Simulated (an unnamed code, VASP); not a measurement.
**InP in two plane-wave programs**

Wanted: the spread between two codes on one cell, functional and k mesh. The cell is generated by rule, not measured, and may not be a known phase. The structure shown is the end of the unnamed-code relaxation below.

Program: the unnamed code. Level of theory: plane waves, with VASP 6.6.1 beside it; PBEsol. Results are calculated unless marked as measured.

**1. The structure**

It takes space group I-4m2 (No. 119, tetragonal). The conventional cell has a = 4.214 Å, b = 4.214 Å, c = 5.783 Å, α = 90.00°, β = 90.00°, γ = 90.00°. Nearest to In lie 4 P at 2.56 Å. Nearest to P lie 4 In at 2.56 Å. Farther neighbours are not listed.

**2. The unnamed code: relaxation, PBEsol**

The unnamed code runs on its default PAW (the set named soft_2) files.

This run makes the geometry at which the two programs are then compared.

input.yaml reads:

```yaml
crystal:
  lattice:
    - [4.214, 0.0, 0.0]
    - [0.0, 4.214, 0.0]
    - [0.0, 0.0, 5.9603528337]
  atoms:
    - { symbol: In, position: [0.0, 0.0, 0.0] }
    - { symbol: P, position: [0.5, 0.0, 0.25] }
    - { symbol: In, position: [0.5, 0.5, 0.5] }
    - { symbol: P, position: [0.0, 0.5, 0.75] }
kpoints:
  mp_grid: { grid: [6, 6, 4] }
scf:
  occupations: { method: fixed }
  max_iter: 120
hamiltonian:
  xc: pbesol
output: {}
relax:
  f_tol: 0.01
  max_steps: 40
  cell: { fix: [a, b, angles] }
```

The run is started by

```sh
$ dft run input.yaml --threads 4 --pin off --max-ram 10240MiB --backend cpu --events-out ev --progress --plain --runs-dir out
```

Numbers of over 12 decimals in the logs are rounded to 6 here.

The program printed:

```text
Engine: dft, aarch64-unknown-linux-gnu
Pseudopotentials: kind: paw
Pseudopotential: In, paw, valence charge 13, recommended cutoff 420 eV (normal), In.paw
Pseudopotential: P, paw, valence charge 5, recommended cutoff 420 eV (normal), P.paw
Functional definition: PBEsol
  exchange = pbesol_x
  correlation = pbesol_c
Crystal: 4 atoms, lattice volume = 105.843 Å³
Basis set: ecut = 420 eV, 2071 PW (Γ), exchange–correlation on 60×60×80 points (8 copies of the dense FFT grid, shifted against one another)
Bands: 22, of which v1, the nominal top of the filled ones, is band 18 counted from 1 (17 counted from 0)
Symmetry: 16 space group operations
Space group: I-4m2 (ITA 119), of the structure as read, at distance tolerance 4.7e-5 Å
k-points: 30 of 144 (time reversal used)
Non-local potential: In, projectors of the file, l = 0: 2, l = 1: 2, l = 2: 2, l = 3: 2
Non-local potential: P, projectors of the file, l = 0: 2, l = 1: 2, l = 2: 2
PAW form: soft (Blöchl's): semilocal exchange-correlation on the pseudo side does not see the compensation charge
PAW frozen core: In, regenerated for the run's functional, and the local potential with it (the file was generated under x = pbe(κ = 0.804, μ = 0.219515), c = pbe(β = 0.066725))
PAW frozen core: P, regenerated for the run's functional, and the local potential with it (the file was generated under x = pbe(κ = 0.804, μ = 0.219515), c = pbe(β = 0.066725))
PAW one-centre angular grid: In, 590 points (default); XC on 64 Gauss nodes
PAW one-centre angular grid: P, 110 points (default); XC on 64 Gauss nodes
Initial density: superposition of atomic densities (neutral atoms: chi_scale 0, normalization atom), corrected by the library's trained network
Initial wavefunctions: pseudopotential atomic-orbital guess
Functional: x = pbesol(κ = 0.804, μ = 0.123457), c = pbesol(β = 0.046)
SCF iter   1: F=—  HF=-12531.708614 eV  |F-HF|=—  |Δ(HF+E_count)|=         —  Δρ=5.46e-3  dr2=5.59e-2  ethr=1.77e-3  ⟨swp⟩=5.2  Hψ=2913  notcnv=0  defer=60
preconditioner: auto → Resta (q_TF=auto, 2.279 Å⁻¹)  ε∞=3.8  [insulator: Δε(μ)=0.301 eV  Ē_g=13.011 eV  n_scr=20 (ndim 8)  ℏωp=21.7 eV  f_vac=0.029  ε∞_Penn≈3.8]
SCF iter   2: F=—  HF=-12531.690872 eV  |F-HF|=—  |Δ(HF+E_count)|=   1.77e-2  Δρ=2.29e-3  dr2=8.98e-3  ethr=1.55e-4  ⟨swp⟩=2.2  Hψ=1079  notcnv=0  defer=60
SCF iter   3: F=—  HF=-12531.688936 eV  |F-HF|=—  |Δ(HF+E_count)|=   1.94e-3  Δρ=5.97e-4  dr2=5.39e-4  ethr=2.49e-5  ⟨swp⟩=3.7  Hψ=1348  notcnv=0  defer=60
SCF iter   4: F=—  HF=-12531.689093 eV  |F-HF|=—  |Δ(HF+E_count)|=   1.57e-4  Δρ=2.29e-4  dr2=1.12e-4  ethr=1.50e-6  ⟨swp⟩=3.0  Hψ=1244  notcnv=0  defer=60
SCF iter   5: F=—  HF=-12531.689168 eV  |F-HF|=—  |Δ(HF+E_count)|=   7.57e-5  Δρ=5.28e-5  dr2=3.78e-6  ethr=3.12e-7  ⟨swp⟩=2.0  Hψ=906  notcnv=0  defer=59
SCF iter   6: F=—  HF=-12531.689174 eV  |F-HF|=—  |Δ(HF+E_count)|=   5.39e-6  Δρ=7.82e-6  dr2=7.76e-8  ethr=2.78e-10  ⟨swp⟩=4.7  Hψ=3254  notcnv=0
SCF iter   7: F=-12531.689174 eV  HF=-12531.689174 eV  |F-HF|=4.20e-10  |Δ(HF+E_count)|=   1.57e-7  Δρ=2.06e-6  dr2=3.54e-9  ethr=2.16e-10  ⟨swp⟩=2.9  Hψ=2335  notcnv=0
SCF 1 converged in 7 iterations: F = -12531.689174 eV  dr2 = 3.54e-9
  greatest PAW one-centre occupation: 0.981 electrons in one spin orbital (limit 2), on the In atom at site 2 (counted from 0), in its partial waves of l = 2
relax step   1: F+E_penalty+E_count = -12531.68917402 eV  Δ(F+E_penalty+E_count) = +0.000e0 eV  max|allowed force component| = 3.123e-17 eV/Å  Δτ_max = 0.0000 Å  P = -2.519 GPa  Ω = 105.843 Å³  fix = [a, b, alpha, beta, gamma]  reactions: a -2.487, b -2.487 GPa  (7 SCF iters, dr2 threshold 1.00e-7 eV, accepted)
[...]
relax step   2: F+E_penalty+E_count = -12531.71522863 eV  Δ(F+E_penalty+E_count) = -2.605e-2 eV  max|allowed force component| = 1.665e-16 eV/Å  Δτ_max = 0.0000 Å  P = -0.506 GPa  Ω = 102.290 Å³  energy of the carried Pulay correction = +7.554e-4 eV  fix = [a, b, alpha, beta, gamma]  reactions: a -0.926, b -0.926 GPa  (6 SCF iters, dr2 threshold 4.00e-7 eV, accepted)
[...]
relax step   3: F+E_penalty+E_count = -12531.71555282 eV  Δ(F+E_penalty+E_count) = -3.242e-4 eV  max|allowed force component| = 2.758e-16 eV/Å  Δτ_max = 0.0000 Å  P = -0.754 GPa  Ω = 102.698 Å³  energy of the carried Pulay correction = +6.675e-4 eV  fix = [a, b, alpha, beta, gamma]  reactions: a -1.126, b -1.126 GPa  (4 SCF iters, dr2 threshold 2.80e-7 eV, accepted)
[...]
relax step   4: F+E_penalty+E_count = -12531.71494744 eV  Δ(F+E_penalty+E_count) = +6.054e-4 eV  max|allowed force component| = 2.654e-16 eV/Å  Δτ_max = 0.0000 Å  P = -0.756 GPa  Ω = 102.698 Å³  fix = [a, b, alpha, beta, gamma]  reactions: a -1.126, b -1.126 GPa  stress off target by 1.67e-2 GPa on what of the cell is left free  SCF on the basis re-selected at this cell (its energy is not comparable with the rows above)  (5 SCF iters)
basis re-selected at this cell: Δ(F+E_penalty+E_count) = +6.054e-4 eV, ΔP = -0.002 GPa vs the last step (what re-selecting the basis moved, of the pressure what is left beyond the Pulay correction that the steps carried, after the strain that the cell walked since its last selection, with what the two solves' SCF thresholds leave and, on support functions, any second-order correction that the steps lacked; it is no m [...]
SCF converged after 5 iterations
Free energy (F): -12531.714947 eV
Harris-Foulkes:  -12531.714947 eV  (|F-HF|=1.46e-11)
Internal energy: -12531.714947 eV  (E = F + TS)
E sigma→0 (E₀):  -12531.714947 eV
Fermi energy:    6.731815 eV
--- Per-component energies (eV) ---
  E_band       = -115.106183
  E_kinetic    = 626.001460
  E_local      = -2821.703761  (includes V_loc(G=0)·N_el)
  E_nonlocal   = 805.444120
  E_hartree    = 1109.194325
  E_xc         = -547.719192
  E_vxc        = -319.673959  (∫ρ·V_xc dr)
  E_paw        = -9278.053809  (= ΣΔE_a)
  E_vpaw       = -623.562776  (= ΣTr[D̂ρ^β])
  E_aug_tail   = 0.000057  (compensation charges beyond the density's cutoff)
  E_ewald      = -2425.442143
  E_core_change = 0.563997  (= ΣΔE_core)
  E_smearing   = -0.000000  (= −TS)
  E_closure    = 0.000000  (closes the sum)
  Σ components = -12531.714947   (vs F -12531.714947, Δ=0.00e0)
--- Forces (eV/Å), atoms counted from 1 ---
  atom   1  In    -0.00000000    -0.00000000     0.00000000
  atom   2  P      0.00000000     0.00000000    -0.00000000
  atom   3  In    -0.00000000    -0.00000000     0.00000000
  atom   4  P      0.00000000     0.00000000    -0.00000000
  max |Σ_I F_I| component: 2.08e-16 eV/Å
--- Stress (GPa, compression-positive) ---
       -1.125890      -0.000000       0.000000
       -0.000000      -1.125890       0.000000
        0.000000       0.000000      -0.016682
  P = ⅓ Tr σ = -0.7562 GPa (-7.562 kbar)
--- Relaxed structure (3 steps of the walk, 3 accepted, 1 SCFs on fresh bases) ---
  F+E_penalty+E_count = -12531.71494744 eV   max|allowed force component| = 2.654e-16 eV/Å   (the final SCF, on the basis selected at the relaxed cell)
  cell:  # Å, volume = 102.6976 Å³
    - [4.214, 0.0, 0]
    - [0.0, 4.214, 0]
    - [0, 0, 5.783238]
  atoms:
    - { symbol: In, position: [0, 0, 0] }
    - { symbol: P, position: [0.5, 0, 0.25] }
    - { symbol: In, position: [0.5, 0.5, 0.5] }
    - { symbol: P, position: [0, 0.5, 0.750000] }
```

It took 6 s on 4 threads of Arm Neoverse V1, shared host; peak memory 0.39 GiB.

In the SCF lines HF is the Harris–Foulkes energy and dr2 the Hartree energy of the density residual, in eV; the loop may stop once dr2 is under the threshold and the program's other checks hold. Hψ counts applications of the Hamiltonian.

**3. VASP: single point, PBEsol**

The same cell, functional and mesh now go to VASP, with its own data sets.

Lines of VASP's logs that name or quote its potential files are left out.

INCAR reads:

```
SYSTEM = InP
PREC = Accurate
ENCUT = 500
EDIFF = 1E-06
NELM = 120
ISMEAR = 0
SIGMA = 0.01
LREAL = .FALSE.
ALGO = Normal
GGA = PS
NBANDS = 24
LORBIT = 11
LWAVE = .FALSE.
LCHARG = .FALSE.
ISIF = 2
LASPH = .TRUE.
GGA_COMPAT = .FALSE.
EFERMI = MIDGAP
```

POSCAR reads:

```
InP
1.0
    4.2140000000      0.0000000000      0.0000000000
    0.0000000000      4.2140000000      0.0000000000
    0.0000000000      0.0000000000      5.7832379967
In P
2 2
Direct
    0.0000000000      0.0000000000      0.0000000000
    0.5000000000      0.5000000000      0.5000000000
    0.5000000000      0.0000000000      0.2500000000
    0.0000000000      0.5000000000      0.7500000000
```

KPOINTS reads:

```
Automatic mesh
0
Gamma
6 6 4
0 0 0
```

The projector-augmented-wave data sets are In_d and P (PBE family, release 64).

The run is started by

```sh
$ mpirun -np 1 vasp_std
```

The program printed:

```text
[banner, memory and clock lines left out]
running    1 mpi-ranks, on    1 nodes
 distrk:  each k-point on    1 cores,    1 groups
 distr:  one band on    1 cores,    1 groups

 POSCAR found type information on POSCAR InP
 POSCAR found :  2 types and       4 ions
|                                                                             |
|               ----> ADVICE to this user running VASP <----                  |
|                                                                             |
|     You enforced a specific xc type in the INCAR file but a different       |
|     [... a line on the potential file left out ...]
|     I HOPE YOU KNOW WHAT YOU ARE DOING!                                     |
|                                                                             |

 LDA part: xc-table for (Slater+PW92), standard interpolation
 POSCAR, INCAR and KPOINTS ok, starting setup
 FFT: planning ... GRIDC
 FFT: planning ... GRID_SOFT
 FFT: planning ... GRID
 WAVECAR not read
 entering main loop
       N       E                     dE             d eps       ncg     rms          rms(c)
DAV:   1     0.292421546680E+03    0.29242E+03   -0.16220E+04  1440   0.164E+03
DAV:   2     0.838195788805E+01   -0.28404E+03   -0.27639E+03  1496   0.396E+02
DAV:   3    -0.180878047578E+02   -0.26470E+02   -0.26322E+02  1840   0.137E+02
DAV:   4    -0.190318843615E+02   -0.94408E+00   -0.94316E+00  1728   0.281E+01
DAV:   5    -0.190904130844E+02   -0.58529E-01   -0.58525E-01  2312   0.591E+00    0.754E+00
DAV:   6    -0.183557202487E+02    0.73469E+00   -0.15420E+00  1976   0.175E+01    0.431E+00
DAV:   7    -0.183021059648E+02    0.53614E-01   -0.54844E-01  2264   0.480E+00    0.151E+00
DAV:   8    -0.182950864573E+02    0.70195E-02   -0.66606E-02  2168   0.295E+00    0.536E-01
DAV:   9    -0.182944863049E+02    0.60015E-03   -0.94403E-03  2048   0.144E+00    0.196E-01
DAV:  10    -0.182945642879E+02   -0.77983E-04   -0.74079E-04  2088   0.273E-01    0.129E-01
DAV:  11    -0.182946238081E+02   -0.59520E-04   -0.35650E-04  2088   0.162E-01    0.896E-02
DAV:  12    -0.182946248717E+02   -0.10636E-05   -0.25416E-05  1696   0.341E-02    0.341E-02
DAV:  13    -0.182946249946E+02   -0.12286E-06   -0.16172E-06  1456   0.748E-03
   1 F= -.18294625E+02 E0= -.18294625E+02  d E =0.000000E+00
```

Parts of OUTCAR (step 3):

```text
ion  position               nearest neighbor table
   1  0.000  0.000  0.000-   3 2.56   4 2.56   4 2.56   3 2.56
   2  0.500  0.500  0.500-   3 2.56   4 2.56   3 2.56   4 2.56
   3  0.500  0.000  0.250-   1 2.56   2 2.56   2 2.56   1 2.56
   4  0.000  0.500  0.750-   1 2.56   2 2.56   1 2.56   2 2.56

  LATTYP: Found a simple tetragonal cell.
 ALAT       =     4.2140000000
 C/A-ratio  =     1.3723868051

 Subroutine GETGRP returns: Found  8 space group operations
 (whereof  8 operations were pure point group operations)

The static configuration has the point symmetry D_2d.

 Found     30 irreducible k-points:

   k-points           NKPTS =     30   k-points in BZ     NKDIM =     30   number of bands    NBANDS=     24

   dimension x,y,z NGX =    32 NGY =   32 NGZ =   42
   dimension x,y,z NGXF=    64 NGYF=   64 NGZF=   84

   ENCUT  =  500.0 eV  36.75 Ry    6.06 a.u.   7.68  7.68 10.54*2*pi/ulx,y,z

   NELECT =      36.0000    total number of electrons

 k-points in reciprocal lattice and weights: Automatic mesh
   0.00000000  0.00000000  0.00000000       0.007
   0.16666667  0.00000000  0.00000000       0.028
   0.33333333  0.00000000  0.00000000       0.028
   0.50000000  0.00000000  0.00000000       0.014
   0.16666667  0.16666667  0.00000000       0.028
   0.33333333  0.16666667  0.00000000       0.056
   0.50000000  0.16666667  0.00000000       0.028
   0.33333333  0.33333333  0.00000000       0.028
   0.50000000  0.33333333  0.00000000       0.028
[...]
0.50000000  0.33333333  0.50000000       0.028
   0.50000000  0.50000000  0.50000000       0.007

 average (electrostatic) potential at core
       1 -95.6863       2 -95.6863       3 -82.9512       4 -82.9512

 E-fermi :   5.1719

 k-point     1 :       0.0000    0.0000    0.0000
  band No.  band energies     occupation
    ...
     14       2.4817      2.00000
     15       2.4817      2.00000
     16       4.8318      2.00000
     17       4.8318      2.00000
     18       4.9644      2.00000
     19       5.3793      0.00000
     20       6.4398      0.00000
     21       6.8654      0.00000
     22       8.8671      0.00000
     23       8.9128      0.00000
    ...

 k-point     2 :       0.1667    0.0000    0.0000
  band No.  band energies     occupation
    ...
     14       1.9002      2.00000
     15       2.6524      2.00000
     16       3.2069      2.00000
     17       4.4382      2.00000
     18       4.7222      2.00000
     19       6.5820      0.00000
     20       6.7822      0.00000
     21       7.9408      0.00000
     22       8.8825      0.00000
     23       9.0958      0.00000
    ...

 k-point     3 :       0.3333    0.0000    0.0000
  band No.  band energies     occupation
    ...
     14       1.4656      2.00000
     15       1.5817      2.00000
     16       3.1228      2.00000
     17       3.2776      2.00000
     18       4.3578      2.00000
     19       7.2387      0.00000
     20       7.3972      0.00000
     21       9.3295      0.00000
     22       9.6113      0.00000
     23       9.7737      0.00000
    ...

  Total       -0.7324160     -0.7324160     -0.0201728      0.0000000      0.0000000      0.0000000
  in kB      -11.4263706    -11.4263706     -0.3147147      0.0000000      0.0000000      0.0000000
  external PRESSURE =      -7.7224853 kB  Pullay stress =       0.0000000 kB

  energy-cutoff  :      500.00
  volume of cell :      102.70
      direct lattice vectors                 reciprocal lattice vectors
     4.214000000  0.000000000  0.000000000     0.237304224  0.000000000  0.000000000
     0.000000000  4.214000000  0.000000000     0.000000000  0.237304224  0.000000000
     0.000000000  0.000000000  5.783237997     0.000000000  0.000000000  0.172913513

 POSITION                                       TOTAL-FORCE (eV/Angst)
 -----------------------------------------------------------------------------------
      0.00000      0.00000      0.00000        -0.000000      0.000000      0.000000
      2.10700      2.10700      2.89162         0.000000     -0.000000     -0.000000
      2.10700      0.00000      1.44581         0.000000     -0.000000      0.000000
      0.00000      2.10700      4.33743         0.000000     -0.000000      0.000000
 -----------------------------------------------------------------------------------
    total drift:                                0.000000      0.000000     -0.000000

  FREE ENERGIE OF THE ION-ELECTRON SYSTEM (eV)
  ---------------------------------------------------
  free  energy   TOTEN  =       -18.2946249946 eV

  energy  without entropy=      -18.2946249946  energy(sigma->0) =      -18.29462499

 total charge
# of ion       s       p       d       tot
------------------------------------------
    1        0.828   0.754   9.898  11.480
    2        0.828   0.754   9.898  11.480
    3        1.029   1.467   0.000   2.496
    4        1.029   1.467   0.000   2.496
--------------------------------------------------
tot          3.715   4.441  19.795  27.951

[... 3 further parts left out ...]
```

The run ends at a pressure of -0.77 GPa.

**4. Side by side**

Known differences besides the potentials themselves: fixed occupations in the unnamed code, narrow Gaussian smearing in VASP; the cutoff is 420 eV in the unnamed code and 500 eV in VASP; the unnamed code makes its cores anew for this functional, VASP keeps those of its PBE data sets; the unnamed code's pressure holds a Pulay correction, VASP's none. Total energies have different zeros and are not compared.

Compared:

| quantity | unnamed code | VASP | difference |
| --- | --- | --- | --- |
| pressure (GPa) | -0.76 | -0.77 | +0.02 |
| gap on the k mesh (eV) | 0.416 | 0.415 | +0.001 |

A gap on the mesh is an upper bound, since the band edges may lie between its points.

**5. Results**

```yaml
difference_in_gap_on_the_k_mesh_single_point_pbesol: 0.0015 eV
```

What this shows: The difference in gap on the k mesh is 0.0015 eV (single point, PBEsol), within the 0.08 eV picked in this series as the mark of a large difference. How closely two codes agree says nothing of how well the functional describes the real material.

[Lines on the potential files, build, host, timing and source positions are cut from VASP's logs without a mark.]

[Logs are printed without paths, hosts, clocks, repeated set-up lines and the standing remarks that a program may print on its own settings, such as how far it seeks lower states.]

[Hosts, paths, dates, database ids (printed as entryN), source tags and the programs' standing remarks are cut or masked in the printed files.]

[VASP runs that did not converge can be left out without a line of their own.]
